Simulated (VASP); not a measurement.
An input for the unnamed code (written as the equivalent of a VASP run, and not itself run):

Unnamed-code input:
```yaml
crystal:
  lattice:
    - [0.0201772, 2.0177178, 2.0177178]
    - [2.0177178, 0.0201772, 2.0177178]
    - [2.0378950, 2.0378950, 0.0000000]
  atoms:
    - { symbol: Al, position: [0.0000000, 0.0000000, 0.0000000] }
kpoints:
  mp_grid: { grid: [14, 14, 14] }
hamiltonian:
  xc: pbe
  pseudopotentials: { kind: paw }
scf:
  occupations: { method: methfessel_paxton, width: 0.1 }
  max_iter: 100
output: { forces: true, stress: true, eigenvalues: true }
```

**Question.** Write the VASP files for the same calculation (PBE).

**Answer.** One answer among several that fit: 
**KPOINTS**
```
Automatic mesh
0
Gamma
14 14 14
0 0 0
```

File POSCAR:
```
Al
1
    0.0201771778     2.0177177769     2.0177177769
    2.0177177769     0.0201771778     2.0177177769
    2.0378949546     2.0378949546     0.0000000000
Al
1
Direct
  0.0000000000   0.0000000000   0.0000000000
```

INCAR:
```
ALGO  =  Normal
EDIFF  =  1E-7
ENCUT  =  480
GGA  =  PE
ISIF  =  2
ISMEAR  =  1
LASPH  =  T
LCHARG  =  F
LREAL  =  F
LWAVE  =  F
NELM  =  100
PREC  =  Accurate
SIGMA  =  0.1
SYSTEM  =  Al
```

POTCAR, in this order: Al (PBE.64 set). Program: vasp_std.

Limits of the translation: each code has its own PAW files, so the cut-off isn't converted (ENCUT is set for VASP's; basis.ecutwfc is left out, and the unnamed code then takes the one that its files recommend); the unnamed code stops its SCF on the density residual and VASP on the energy change (EDIFF).

The compound is Al in the fcc structure. This cell was strained or had an atom moved on purpose.
